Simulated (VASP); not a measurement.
A convergence study with VASP on Ni3Al (L1_2): one setting is varied, all else stays as given below, so the limit is that of these other settings. Each run relaxes cell and ions from the cell shown.

```
AlNi3
1.0
    3.57000     0.00000     0.00000
    0.00000     3.57000     0.00000
    0.00000     0.00000     3.57000
Al Ni
1 3
Direct
  0.00000   0.00000   0.00000
  0.00000   0.50000   0.50000
  0.50000   0.00000   0.50000
  0.50000   0.50000   0.00000
```
Starting moments (μB, in the order of the record's atoms Al Ni Ni Ni): 0.0 0.5 0.5 0.5.

Level of theory: PBE GGA, VASP's PBE PAW potentials (set 64) (plane waves; VASP). The tightest run used: 550 eV cut-off, 13×13×13 Γ-centred mesh, first-order Methfessel-Paxton smearing of 0.10 eV, potentials Al Ni.

Task: The settings run are 2×2×2 mesh; 3×3×3 mesh; 4×4×4 mesh; 5×5×5 mesh; 6×6×6 mesh; 7×7×7 mesh; 9×9×9 mesh; 10×10×10 mesh; 11×11×11 mesh; 12×12×12 mesh; 13×13×13 mesh. From which on does the relaxed volume stay within 0.02 Å³/atom of the tightest run?

Result: From 5×5×5 mesh on: it is off by 0.010 there and by no more than 0.02 in any finer run, while 4×4×4 mesh is off by 0.039.
| setting | relaxed volume (Å³/atom) | E (eV/atom) | moment (μB) | irreducible k-points | difference judged (Å³/atom) |
|---|---|---|---|---|---|
| 2×2×2 mesh | 11.296 | -5.5310 | 1.254 | 4 | 0.046 |
| 3×3×3 mesh | 11.408 | -5.4481 | 0.401 | 4 | 0.065 |
| 4×4×4 mesh | 11.303 | -5.4888 | 0.000 | 10 | 0.039 |
| 5×5×5 mesh | 11.332 | -5.4731 | 0.663 | 10 | 0.010 |
| 6×6×6 mesh | 11.344 | -5.4750 | 0.762 | 20 | 0.002 |
| 7×7×7 mesh | 11.341 | -5.4743 | 0.786 | 20 | 0.002 |
| 9×9×9 mesh | 11.342 | -5.4743 | 0.724 | 35 | 0.000 |
| 10×10×10 mesh | 11.341 | -5.4740 | 0.736 | 56 | 0.001 |
| 11×11×11 mesh | 11.343 | -5.4741 | 0.766 | 56 | 0.000 |
| 12×12×12 mesh | 11.341 | -5.4744 | 0.732 | 84 | 0.001 |
| 13×13×13 mesh | 11.342 | -5.4741 | 0.744 | 84 | 0.000 |

Left out are rungs that failed or repeat a setting and relaxations that didn't move; long series are thinned to 24 rows.

The compound is Ni3Al in the L1_2 structure. All runs start ferromagnetic, and other spin orders were not tried. The 4×4×4 run lost its moment and ended non-magnetic, so its difference in volume holds that change of state as well as the coarse mesh.
